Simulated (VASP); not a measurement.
These are PBE GGA, VASP's PBE PAW potentials (set 64) (plane waves; VASP) values and carry that method's errors.

The input files of a VASP run:

### INCAR
```
ALGO = Normal
EDIFF = 1E-6
ENCUT = 400
GGA = PE
ISIF = 2
ISMEAR = -1
LASPH = T
LCHARG = F
LMAXMIX = 6
LREAL = F
LWAVE = F
NELM = 100
PREC = Accurate
SIGMA = 0.1
SYSTEM = LaB6
```

POSCAR:
```
LaB6
1
    4.1820940000     0.0000000000     0.0000000000
    0.0000000000     4.1820940000     0.0000000000
    0.0000000000     0.0000000000     4.1820940000
La B
1 6
Direct
  0.0000000000   0.0000000000   0.0000000000
  0.8001200000   0.5000000000   0.5000000000
  0.1998800000   0.5000000000   0.5000000000
  0.5000000000   0.8001200000   0.5000000000
  0.5000000000   0.1998800000   0.5000000000
  0.5000000000   0.5000000000   0.8001200000
  0.5000000000   0.5000000000   0.1998800000
```

KPOINTS:
```
Automatic mesh
0
Gamma
11 11 11
0 0 0
```

POTCAR, in this order: La B (PBE.64 set). Program: vasp_std.

At this cut-off the stress carries a Pulay error, which pulls relaxed volumes low.

Task: What does the run give for the energy per atom (σ→0), pressure, band gap (on the k-mesh)?

Result: 
The energy per atom (σ→0) comes out as -7.004 eV/atom, the band gap (on the k-mesh) is none (metal, semimetal or under 0.01 eV) and the pressure is -33.3 kbar.

### OSZICAR
```
...
DAV:   9    -0.490673258190E+02    0.11702E+00   -0.30334E-01  3370   0.486E+00    0.717E-01
DAV:  10    -0.490460710424E+02    0.21255E-01   -0.26896E-01  3580   0.447E+00    0.173E-01
DAV:  11    -0.490456858912E+02    0.38515E-03   -0.11422E-02  3192   0.100E+00    0.103E-01
DAV:  12    -0.490454857839E+02    0.20011E-03   -0.80992E-04  3672   0.226E-01    0.641E-02
DAV:  13    -0.490452869937E+02    0.19879E-03   -0.13632E-03  3454   0.347E-01    0.660E-03
DAV:  14    -0.490452928192E+02   -0.58256E-05   -0.47467E-05  2872   0.500E-02    0.257E-03
DAV:  15    -0.490452932197E+02   -0.40041E-06   -0.28984E-06  2814   0.150E-02
   1 F= -.49045293E+02 E0= -.49031483E+02  d E =-.276206E-01
```

The structure comes from a computed database's LaB6 entry; how it stands against other phases isn't given here. The cell was scaled from that entry and not relaxed at this level, so the negative pressure mainly shows a stretched cell, not the Pulay error. The electron count is odd and the run is not spin-polarised, which forces a metal.
